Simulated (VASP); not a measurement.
Calculation: PBE GGA with D3 dispersion (zero damping), VASP's PBE PAW potentials (set 64) (plane waves; VASP).

The input files of a VASP run:

KPOINTS:
```
k-points along high-symmetry lines
15
Line-mode
Reciprocal
  0.000000   0.000000   0.000000 ! GAMMA
  0.500000   0.000000   0.500000 ! X

  0.500000   0.000000   0.500000 ! X
  0.625000   0.250000   0.625000 ! U

  0.375000   0.375000   0.750000 ! K
  0.000000   0.000000   0.000000 ! GAMMA

  0.000000   0.000000   0.000000 ! GAMMA
  0.500000   0.500000   0.500000 ! L

  0.500000   0.500000   0.500000 ! L
  0.500000   0.250000   0.750000 ! W

  0.500000   0.250000   0.750000 ! W
  0.500000   0.000000   0.500000 ! X
```

File POSCAR:
```
ZrN
1
    0.0000000000     2.2814953048     2.2814953048
    2.2814953048     0.0000000000     2.2814953048
    2.2814953048     2.2814953048    -0.0000000000
Zr N
1 1
Direct
  0.0000000000   0.0000000000   0.0000000000
  0.5000000000   0.5000000000   0.5000000000
```

INCAR:
```
SYSTEM = ZrN
PREC = Accurate
ENCUT = 520
EDIFF = 1E-7
NELM = 100
ALGO = Normal
LREAL = .FALSE.
LASPH = .TRUE.
ISMEAR = 0
SIGMA = 0.05
GGA = PE
IVDW = 11
LMAXMIX = 4
LWAVE = .FALSE.
LCHARG = .FALSE.
LORBIT = 11
ICHARG = 11
```

POTCAR, in this order: Zr_sv N (PBE.64 set). Program: vasp_std. Read from the step before: CHGCAR.

Output of the run:

File OSZICAR:
```
       N       E                     dE             d eps       ncg     rms          rms(c)
DAV:   1     0.129413520306E+03    0.12941E+03   -0.97177E+03  2168   0.141E+03
DAV:   2    -0.114650946402E+02   -0.14088E+03   -0.13437E+03  2568   0.369E+02
DAV:   3    -0.180489350941E+02   -0.65838E+01   -0.63658E+01  3188   0.712E+01
DAV:   4    -0.182446253191E+02   -0.19569E+00   -0.19523E+00  2752   0.115E+01
DAV:   5    -0.182503931651E+02   -0.57678E-02   -0.57580E-02  3112   0.154E+00
DAV:   6    -0.182504834481E+02   -0.90283E-04   -0.90281E-04  2732   0.179E-01
DAV:   7    -0.182504852026E+02   -0.17545E-05   -0.17554E-05  3100   0.182E-02
DAV:   8    -0.182504852142E+02   -0.11557E-07   -0.10937E-07  1920   0.193E-03
   1 F= -.18900525E+02 E0= -.18898628E+02  d E =-.379367E-02
```

**OUTCAR**
```
 val. band max:       11.7206360438   @ k =   0.5000   0.1786   0.6786

 cond. band min:      11.7504683922   @ k =   0.0000   0.0000   0.0000



 k-point     1 :       0.0000    0.0000    0.0000
  band No.  band energies     occupation
      1     -37.3975      2.00000
      2     -15.0034      2.00000
      3     -15.0034      2.00000
      4     -15.0034      2.00000
      5      -4.1786      2.00000
      6       9.4787      2.00000
      7       9.4787      2.00000
      8       9.4787      2.00000
      9      11.7505      0.84706
     10      11.7505      0.84706
     11      11.7505      0.84706
     12      13.7720      0.00000

 k-point     2 :       0.0357    0.0000    0.0357
  band No.  band energies     occupation
      1     -37.3951      2.00000
      2     -15.0203      2.00000
      3     -15.0083      2.00000
      4     -15.0083      2.00000
      5      -4.1425      2.00000
      6       9.2252      2.00000
      7       9.4207      2.00000
      8       9.4207      2.00000
      9      11.6876      1.88734
     10      11.8691      0.00039
     11      11.8691      0.00039
     12      13.7908      0.00000

 k-point     3 :       0.0714    0.0000    0.0714
  band No.  band energies     occupation
      1     -37.3878      2.00000
      2     -15.0690      2.00000
      3     -15.0223      2.00000
      4     -15.0223      2.00000
      5      -4.0392      2.00000
      6       8.6281      2.00000
      7       9.2803      2.00000
      8       9.2803      2.00000
      9      11.5093      2.00000
     10      12.1892      0.00000
     11      12.1892      0.00000
     12      13.8467      0.00000

 k-point     4 :       0.1071    0.0000    0.1071
  band No.  band energies     occupation
      1     -37.3760      2.00000
      2     -15.1448      2.00000
      3     -15.0450      2.00000
      4     -15.0450      2.00000
      5      -3.8836      2.00000
      6       7.9270      2.00000
      7       9.1156      2.00000
...
```

The density is held fixed in this step, so its total energy and stress have no physical meaning.

The compound is ZrN in the rock salt structure. It was relaxed first. The electron count is odd and the run is not spin-polarised, which forces a metal.
